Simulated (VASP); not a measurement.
# Al2BO6 (a cell with a defect) in VASP: further runs

One crystal, Al2BO6 (a cell with a defect), is run at these levels: PBE; tasks: single point.

All numbers are computed with VASP 6.6.1; they aren't measurements. Logs are shortened: lines on timing, memory, paths and dates and some standing lists are left out, and cuts for length are marked.

**1. The structure**

The cell holds a defect, 9 atoms: a = 4.551 Å, b = 4.546 Å, c = 5.329 Å, α = 64.07°, β = 115.85°, γ = 120.29°.

The cell was built by a generator and needn't be a form met in nature.

**2. Single point, PBE, collinear spin, twin_end start**

Contents of INCAR:

```
  PREC = Accurate
  ENCUT = 520
  EDIFF = 1E-7
  ISMEAR = -1
  SIGMA = 0.1
  LREAL = False
  LASPH = True
  NELM = 150
  ALGO = Normal
  ISIF = 2
  LWAVE = False
  LCHARG = False
  ISPIN = 2
  MAGMOM = 0 -0.01 0 0.17 0.16 0.38 0.8 1.11 0.95
  LORBIT = 11
  GGA = PE
  NBANDS = 36
  NELECT = 44.0
```

Contents of KPOINTS:

```
Automatic mesh
0
Gamma
  5 5 4
  0 0.5 0.5
```

Contents of POSCAR:

```
Al2BO6
1.0
    4.5506700000     -0.0100780000     -0.0207290000
   -2.2840630000      3.9299960000      0.0242630000
   -2.2995210000      1.3298300000      4.6195900000
Al B O
2 1 6
Direct
    0.0127960000      0.0155410000      0.0210420000
    0.4793040000      0.5037140000      0.4840610000
    0.2259920000      0.7320730000      0.7499550000
    0.9560850000      0.7508860000      0.7694670000
    0.2247120000      0.4353140000      0.7390580000
    0.5700690000      0.0747430000      0.7514120000
    0.0355290000      0.2046010000      0.2331980000
    0.7357600000      0.5512570000      0.2423460000
    0.4246110000      0.9504250000      0.2498520000
```

Potentials or basis: VASP PAW PBE potentials, release 64 (Al, B, O).

On the command line:

```bash
$ cat potpaw_PBE.64/Al/POTCAR potpaw_PBE.64/B/POTCAR potpaw_PBE.64/O/POTCAR > POTCAR
$ mpirun -np 1 vasp_std > vasp.out
```

OUTCAR:

```text
PREC = Accurate
   ENCUT = 520
   EDIFF = 1E-7
   ISMEAR = -1
   LREAL = False
   LASPH = True
   NELM = 150
   ISIF = 2
   ISPIN = 2
   LORBIT = 11
   GGA = PE
   NELECT = 44.0

 ion  position               nearest neighbor table
   1  0.013  0.016  0.021-   7 1.64   9 1.83   5 1.93   8 1.97   6 1.97   4 2.03   3 2.75   2 3.31

   2  0.479  0.504  0.484-   9 1.94   6 1.97   8 1.97   5 1.98   7 2.04   4 2.11   1 3.31
   3  0.226  0.732  0.750-   4 1.32   5 1.37   6 1.55   1 2.75
   4  0.956  0.751  0.769-   3 1.32   1 2.03   2 2.11
   5  0.225  0.435  0.739-   3 1.37   1 1.93   2 1.98
   6  0.570  0.075  0.751-   3 1.55   2 1.97   1 1.97
   7  0.036  0.205  0.233-   1 1.64   2 2.04
   8  0.736  0.551  0.242-   1 1.97   2 1.97
   9  0.425  0.950  0.250-   1 1.83   2 1.94

  LATTYP: Found a triclinic cell.
 ALAT       =     4.5455913852
 B/A-ratio  =     0.9961419857
 C/A-ratio  =     1.1723161273
 COS(alpha) =     0.0007061833
 COS(beta)  =     0.4372134387
 COS(gamma) =     0.4969358721

  Lattice vectors:

 A1 = (   2.2840630000,  -3.9299960000,  -0.0242630000)
 A2 = (  -2.2666070000,  -3.9199180000,  -0.0035340000)
 A3 = (   2.2995210000,  -1.3298300000,  -4.6195900000)

Analysis of symmetry for initial positions (statically):
=====================================================================
 Subroutine PRICEL returns:
 Original cell was already a primitive cell.

 Routine SETGRP: Setting up the symmetry group for a
 triclinic supercell.

 Subroutine GETGRP returns: Found  1 space group operations
 (whereof  1 operations were pure point group operations)
 out of a pool of  2 trial point group operations.

The static configuration has the point symmetry C_1 .

Analysis of symmetry for dynamics (positions and initial velocities):
=====================================================================
 Subroutine PRICEL returns:
 Original cell was already a primitive cell.

 Routine SETGRP: Setting up the symmetry group for a
 triclinic supercell.

 Subroutine GETGRP returns: Found  1 space group operations
 (whereof  1 operations were pure point group operations)
 out of a pool of  2 trial point group operations.

The dynamic configuration has the point symmetry C_1 .

Analysis of structural, dynamic, and magnetic symmetry:
=====================================================================
 Subroutine PRICEL returns:
 Original cell was already a primitive cell.

 Routine SETGRP: Setting up the symmetry group for a
 triclinic supercell.

 Subroutine GETGRP returns: Found  1 space group operations
 (whereof  1 operations were pure point group operations)
 out of a pool of  2 trial point group operations.

The overall configuration has the point symmetry C_1 .

 Subroutine INISYM returns: Found  1 space group operations
 (whereof  1 operations are pure point group operations),
 and found     1 'primitive' translations

----------------------------------------------------------------------------------------

                                     Primitive cell

  volume of cell :      82.2403

  direct lattice vectors                    reciprocal lattice vectors
     4.550670000 -0.010078000 -0.020729000     0.220362808  0.127621624  0.072953193
    -2.284063000  3.929996000  0.024263000     0.000230911  0.255039944 -0.073302779
    -2.299521000  1.329830000  4.619590000     0.000987598 -0.000766857  0.217181783

  length of vectors
     4.550728371  4.545591385  5.328870089     0.264894723  0.265365265  0.217185382

  position of ions in fractional coordinates (direct lattice)
     0.012796000  0.015541000  0.021042000
     0.479304000  0.503714000  0.484061000
     0.225992000  0.732073000  0.749955000
     0.956085000  0.750886000  0.769467000
     0.224712000  0.435314000  0.739058000
     0.570069000  0.074743000  0.751412000
     0.035529000  0.204601000  0.233198000
     0.735760000  0.551257000  0.242346000
     0.424611000  0.950425000  0.249852000

  ion indices of the primitive-cell ions
   primitive index   ion index
                 1           1
                 2           2
                 3           3
                 4           4
                 5           5
                 6           6
                 7           7
                 8           8
                 9           9

----------------------------------------------------------------------------------------

 KPOINTS: Automatic mesh

Automatic generation of k-mesh.
 Grid dimensions read from file:
 generate k-points for:    5    5    4

 Generating k-lattice:

  Cartesian coordinates                     Fractional coordinates (reciprocal lattice)
     0.044072562  0.025524325  0.014590639     0.200000000  0.000000000  0.000000000
     0.000046182  0.051007989 -0.014660556    -0.000000000  0.200000000  0.000000000
     0.000246900 -0.000191714  0.054295446     0.000000000 -0.000000000  0.250000000

  Length of vectors
     0.052978945  0.053073053  0.054296346

  Shift w.r.t. Gamma in fractional coordinates (k-lattice)
     0.000000000  0.500000000  0.500000000

 Subroutine IBZKPT returns following result:
 ===========================================

 Found     50 irreducible k-points:

 Following reciprocal coordinates:
            Coordinates               Weight
 -0.000000  0.100000  0.125000      2.000000
  0.200000  0.100000  0.125000      2.000000
  0.400000  0.100000  0.125000      2.000000
 -0.400000  0.100000  0.125000      2.000000
 -0.200000  0.100000  0.125000      2.000000
 -0.000000  0.300000  0.125000      2.000000
[... 16 lines left out ...]
  0.400000 -0.100000  0.125000      2.000000
 -0.400000 -0.100000  0.125000      2.000000
 [... further k-points ...]
   k-points           NKPTS =     50   k-points in BZ     NKDIM =     50   number of bands    NBANDS=     36
   number of dos      NEDOS =    301   number of ions     NIONS =      9
   total plane-waves  NPLWV =  51840
   dimension x,y,z NGX =    36 NGY =   36 NGZ =   40
   dimension x,y,z NGXF=    72 NGYF=   72 NGZF=   80
   ions per type =               2   1   6
   NGX,Y,Z   is equivalent  to a cutoff of  13.15, 13.17, 12.48 a.u.
   NGXF,Y,Z  is equivalent  to a cutoff of  26.30, 26.33, 24.96 a.u.
 SYSTEM =  unknown system
   PREC   = accura    normal or accurate (medium, high low for compatibility)
   ISTART =      0    job   : 0-new  1-cont  2-samecut
   ICHARG =      2    charge: 1-file 2-atom 10-const
   ISPIN  =      2    spin polarized calculation?
   LNONCOLLINEAR =      F non collinear calculations
   LSORBIT =      F    spin-orbit coupling
   LASPH  =      T    aspherical Exc in radial PAW
   ENCUT  =  520.0 eV  38.22 Ry    6.18 a.u.   8.46  8.45  9.91*2*pi/ulx,y,z
   NELM   =    150;   NELMIN=  2; NELMDL= -5     # of ELM steps
   EDIFF  = 0.1E-06   stopping-criterion for ELM
   LREAL  =      F    real-space projection
   EDIFFG = 0.1E-05   stopping-criterion for IOM
   NSW    =      0    number of steps for IOM
   IBRION =     -1    ionic relax: 0-MD 1-quasi-New 2-CG
   NFREE  =      0    steps in history (QN), initial steepest desc. (CG)
   ISIF   =      2    stress and relaxation
   ISYM   =      2    0-nonsym 1-usesym 2-fastsym
   POTIM  = 0.5000    time-step for ionic-motion
   TEBEG  =    0.0;   TEEND  =   0.0 temperature during run
   PSTRESS=    0.0 pullay stress
   NELECT =      44.0000    total number of electrons
   NUPDOWN=      -1.0000    fix difference up-down
   EMIN   =  10.00;   EMAX   =-10.00  energy-range for DOS
   EFERMI =   0.00;   METHOD = LEGACY
   ISMEAR =    -1;   SIGMA  =   0.10  broadening in eV -4-tet -1-fermi 0-gaus
   EFERMI_NEDOS =   21; number of points for ismear=-14 and -15
   IALGO  =     38    algorithm
   IMIX   =      4    mixing-type and parameters
     AMIX     =   0.40;   BMIX     =  1.00
     AMIX_MAG =   1.60;   BMIX_MAG =  1.00
  volume/ion in A,a.u.               =       9.14        61.66
  Fermi-wavevector in a.u.,A,eV,Ry     =   1.329018  2.511480 24.031814  1.766288
  Thomas-Fermi vector in A             =   2.458212
   LORBIT       =     11    0 simple, 1 ext, 2 COOP (PROOUT), +10 PAW based schemes
   GGA     = PE    functional components
   LHFCALC =     F    Hartree Fock is set to
   AEXX    =    0.0000 exact exchange contribution
   IVDW    =     0    specifies the selected vdW correction
   LEPSILON=     F    determine dielectric tensor
   LRPA    =     F    only Hartree local field effects (RPA)
 spin polarized calculation
  energy-cutoff  :      520.00
  volume of cell :       82.24
 maximum number of plane-waves:      2231
 NGX is ok and might be reduce to    36
   NGX = 17   NGY = 17   NGZ = 19

 number of electron      44.0000003 magnetization       3.9930099

 Free energy of the ion-electron system (eV)
  ---------------------------------------------------
  ext. energy  EPLUGINS =         0.00000000
  ---------------------------------------------------
  free energy    TOTEN  =       -63.07558813 eV

  energy without entropy =      -62.97097299  energy(sigma->0) =      -63.02328056

 E-fermi :   3.1104     XC(G=0): -10.8588

 val. band max:        3.1102775138   @ k =   0.4000  -0.1000   0.3750
 cond. band min:       3.1213602264   @ k =  -0.2000   0.5000   0.3750
 fundamental gap:      0.0110827126
 Fermi energy:         3.1104275537

 spin component 1

 k-point     1 :      -0.0000    0.1000    0.1250
  band No.  band energies     occupation
      1     -16.5890      1.00000
      2     -15.0385      1.00000
      3     -14.5666      1.00000
      4     -14.1484      1.00000
      5     -13.9422      1.00000
      6     -13.8572      1.00000
[... 26 lines left out ...]
     33      17.8082      0.00000
     34      18.1645      0.00000
[... 820 lines left out ...]
      4     -14.5295      1.00000
      5     -14.2733      1.00000
      6     -14.0175      1.00000
[... 26 lines left out ...]
     33      17.3448      0.00000
     34      17.5724      0.00000

 [... further k-points ...]

 spin component 2

 k-point     1 :      -0.0000    0.1000    0.1250
  band No.  band energies     occupation
      1     -16.0486      1.00000
      2     -14.2172      1.00000
      3     -13.8065      1.00000
      4     -13.3994      1.00000
      5     -12.3358      1.00000
      6     -12.1036      1.00000
[... 26 lines left out ...]
     33      18.1895      0.00000
     34      18.4565      0.00000
[... 820 lines left out ...]
      4     -13.1213      1.00000
      5     -12.8685      1.00000
      6     -12.3485      1.00000
[... 26 lines left out ...]
     33      17.5309      0.00000
     34      17.8275      0.00000

 [... further k-points ...]

 [bands above 34 left out]

------------------------ aborting loop because EDIFF is reached ----------------------------------------

  FORCE on cell =-STRESS in cart. coord.  units (eV):
  Direction    XX          YY          ZZ          XY          YZ          ZX
  --------------------------------------------------------------------------------------
  -------------------------------------------------------------------------------------
  Total       -7.5359671    -11.5232433     -8.3870983     -3.5461975      1.5959339     -1.9752387
  in kB     -146.8131185   -224.4918619   -163.3945637    -69.0857990     31.0914353    -38.4809201
  external PRESSURE =    -178.2331813 kB  Pullay stress =       0.0000000 kB

 VOLUME and BASIS-vectors are now :
 -----------------------------------------------------------------------------
  energy-cutoff  :      520.00
  volume of cell :       82.24
      direct lattice vectors                 reciprocal lattice vectors
     4.550670000 -0.010078000 -0.020729000     0.220362808  0.127621624  0.072953193
    -2.284063000  3.929996000  0.024263000     0.000230911  0.255039944 -0.073302779
    -2.299521000  1.329830000  4.619590000     0.000987598 -0.000766857  0.217181783

 POSITION                                       TOTAL-FORCE (eV/Angst)
 -----------------------------------------------------------------------------------
     -0.02565      0.08893      0.09732         1.798864     -3.496318     -4.603106
     -0.08247      2.61848      2.23845        -0.078473     -0.169581      0.987082
     -2.36822      3.87208      3.47756         2.167168      2.069906      0.012354
      0.86635      3.96460      3.55302        -1.906595     -0.290404     -0.319788
     -1.67117      2.69134      3.42005         0.783876      0.499604     -0.487373
      0.69559      1.28724      3.46121        -1.246000     -2.199833     -0.407659
     -0.84188      1.11384      1.08151        -1.307798      3.747065      3.563111
      1.53182      2.48130      1.11766        -0.905542      0.691150      0.401117
     -0.81311      4.06315      1.16847         0.694500     -0.851588      0.854262
 -----------------------------------------------------------------------------------
    total drift:                                0.000078      0.000175      0.000215

  FREE ENERGIE OF THE ION-ELECTRON SYSTEM (eV)
  ---------------------------------------------------
  free  energy   TOTEN  =       -63.0755881288 eV

  energy  without entropy=      -62.9709729891  energy(sigma->0) =      -63.02328056

 total charge

# of ion       s       p       d       tot
------------------------------------------
    1        0.314   0.416   0.000   0.731
    2        0.270   0.301   0.000   0.571
    3        0.717   1.343   0.000   2.060
    4        1.565   3.562   0.000   5.127
    5        1.560   3.570   0.000   5.130
    6        1.567   3.419   0.000   4.986
    7        1.593   3.326   0.000   4.918
    8        1.596   3.185   0.000   4.782
    9        1.589   3.257   0.000   4.846
--------------------------------------------------
tot         10.772  22.379   0.000  33.151

 magnetization (x)

# of ion       s       p       d       tot
------------------------------------------
    1       -0.006  -0.006   0.000  -0.012
    2       -0.007  -0.005   0.000  -0.012
    3       -0.005  -0.007   0.000  -0.011
    4        0.003   0.210   0.000   0.212
    5        0.003   0.192   0.000   0.195
    6        0.006   0.392   0.000   0.398
    7        0.016   0.771   0.000   0.786
    8        0.018   0.942   0.000   0.960
    9        0.019   0.834   0.000   0.853
--------------------------------------------------
tot          0.046   3.323   0.000   3.369
```

Run time: 2.7 min. Hardware: 1 thread of Intel Xeon 6975P-C (Granite Rapids), shared host; peak memory 0.38 GiB.

What came out:

| Property | Result |
| --- | --- |
| Free energy | -63.0756 eV |
| Largest force | 6.054 eV/Å |
| Band gap on the k mesh | none (metal or under the smearing width) |
| Net moment | 3.99 μB per cell |
| Site moments | Al -0.01; B -0.01; O +0.21, +0.20, +0.40, +0.79, +0.96, +0.85 μB |
| Valence electrons inside the program's atomic spheres | Al 0.73, 0.57; B 2.06; O 5.13, 4.99, 4.92, 4.78, 4.85 |

Forces in eV/Å, atoms in the order of the input:
```
Al   1.799 -3.496 -4.603
Al  -0.078 -0.170  0.987
B    2.167  2.070  0.012
O   -1.907 -0.290 -0.320
O    0.784  0.500 -0.487
O   -1.246 -2.200 -0.408
O   -1.308  3.747  3.563
O   -0.906  0.691  0.401
O    0.695 -0.852  0.854
```

Caveat: the cell carries a net charge on a neutralising background, which shifts energy and pressure; the cell is charged against a uniform background, so pressure and absolute levels hang on convention.

**3. Single point, PBE**

Contents of INCAR:

```
SYSTEM = Al2BO6
PREC = Accurate
ENCUT = 520
EDIFF = 1E-6
ISMEAR = -1
SIGMA = 0.1
LREAL = .False.
LASPH = .True.
NELM = 100
ALGO = Fast
ISIF = 2
LWAVE = .False.
LCHARG = .False.
GGA = PE
NELECT = 44.0
NBANDS = 32
```

KPOINTS is that of step 2.

POSCAR is that of step 2.

Potentials or basis: VASP PAW PBE potentials, release 64 (Al, B, O).

On the command line:

```bash
$ cat potpaw_PBE.64/Al/POTCAR potpaw_PBE.64/B/POTCAR potpaw_PBE.64/O/POTCAR > POTCAR
$ mpirun -np 1 vasp_std > vasp.out
```

OUTCAR:

```text
SYSTEM = Al2BO6
   PREC = Accurate
   ENCUT = 520
   EDIFF = 1E-6
   ISMEAR = -1
   LREAL = .False.
   LASPH = .True.
   NELM = 100
   ISIF = 2
   GGA = PE
   NELECT = 44.0

 ion  position               nearest neighbor table
   1  0.013  0.016  0.021-   7 1.64   9 1.83   5 1.93   8 1.97   6 1.97   4 2.03   3 2.75   2 3.31

   2  0.479  0.504  0.484-   9 1.94   6 1.97   8 1.97   5 1.98   7 2.04   4 2.11   1 3.31
   3  0.226  0.732  0.750-   4 1.32   5 1.37   6 1.55   1 2.75
   4  0.956  0.751  0.769-   3 1.32   1 2.03   2 2.11
   5  0.225  0.435  0.739-   3 1.37   1 1.93   2 1.98
[... 1065 lines left out ...]
  in kB     -177.3976986   -269.0640412   -164.1227753    -74.3629830     33.0668783    -36.2267807
  external PRESSURE =    -203.5281717 kB  Pullay stress =       0.0000000 kB

 VOLUME and BASIS-vectors are now :
 -----------------------------------------------------------------------------
  energy-cutoff  :      520.00
  volume of cell :       82.24
      direct lattice vectors                 reciprocal lattice vectors
     4.550670000 -0.010078000 -0.020729000     0.220362808  0.127621624  0.072953193
    -2.284063000  3.929996000  0.024263000     0.000230911  0.255039944 -0.073302779
    -2.299521000  1.329830000  4.619590000     0.000987598 -0.000766857  0.217181783

 POSITION                                       TOTAL-FORCE (eV/Angst)
 -----------------------------------------------------------------------------------
     -0.02565      0.08893      0.09732         1.641152     -3.577198     -4.408810
     -0.08247      2.61848      2.23845         0.102855     -0.263874      0.797357
     -2.36822      3.87208      3.47756         2.307831      2.276714      0.071869
      0.86635      3.96460      3.55302        -1.851840     -0.322203     -0.310874
     -1.67117      2.69134      3.42005         0.789687      0.452055     -0.380277
      0.69559      1.28724      3.46121        -1.334304     -2.256284     -0.393305
     -0.84188      1.11384      1.08151        -1.403444      3.423009      3.494442
      1.53182      2.48130      1.11766        -0.909791      0.595270      0.450683
     -0.81311      4.06315      1.16847         0.657853     -0.327489      0.678916
 -----------------------------------------------------------------------------------
    total drift:                                0.000037      0.000036      0.000137

  FREE ENERGIE OF THE ION-ELECTRON SYSTEM (eV)
  ---------------------------------------------------
  free  energy   TOTEN  =       -62.4589673117 eV

  energy  without entropy=      -62.1869377357  energy(sigma->0) =      -62.32295252
```

OSZICAR:

```text
N       E                     dE             d eps       ncg     rms          rms(c)
DAV:   1     0.199911307667E+03    0.19991E+03   -0.23624E+04  3216   0.129E+03
DAV:   2    -0.537772240715E+02   -0.25369E+03   -0.24721E+03  4184   0.289E+02
DAV:   3    -0.656142926348E+02   -0.11837E+02   -0.11713E+02  4000   0.616E+01
[... 11 lines left out ...]
RMM:  15    -0.624590162556E+02    0.44543E-02   -0.17422E-03  3742   0.225E-01    0.162E-01
RMM:  16    -0.624590418300E+02   -0.25574E-04   -0.26172E-04  3811   0.931E-02    0.126E-01
RMM:  17    -0.624589669441E+02    0.74886E-04   -0.76347E-05  3820   0.459E-02    0.332E-02
RMM:  18    -0.624589685896E+02   -0.16455E-05   -0.95439E-06  3832   0.201E-02    0.158E-02
RMM:  19    -0.624589674571E+02    0.11325E-05   -0.19438E-06  2857   0.813E-03    0.581E-03
RMM:  20    -0.624589673117E+02    0.14543E-06   -0.57624E-07  2521   0.399E-03
   1 F= -.62458967E+02 E0= -.62322953E+02  d E =-.272030E+00
```

Run time: 74 s. Hardware: 1 thread of Intel Xeon 6975P-C (Granite Rapids), shared host; peak memory 0.27 GiB.

Results:

| Item | Value |
| --- | --- |
| Free energy | -62.4590 eV |
| Largest force | 5.910 eV/Å |
| Band gap on the k mesh | none (metal or under the smearing width) |

Forces on the atoms (eV/Å):
```
Al   1.641 -3.577 -4.409
Al   0.103 -0.264  0.797
B    2.308  2.277  0.072
O   -1.852 -0.322 -0.311
O    0.790  0.452 -0.380
O   -1.334 -2.256 -0.393
O   -1.403  3.423  3.494
O   -0.910  0.595  0.451
O    0.658 -0.327  0.679
```

Caveat: the cell carries a net charge on a neutralising background, which shifts energy and pressure; the cell is charged against a uniform background, so pressure and absolute levels hang on convention.
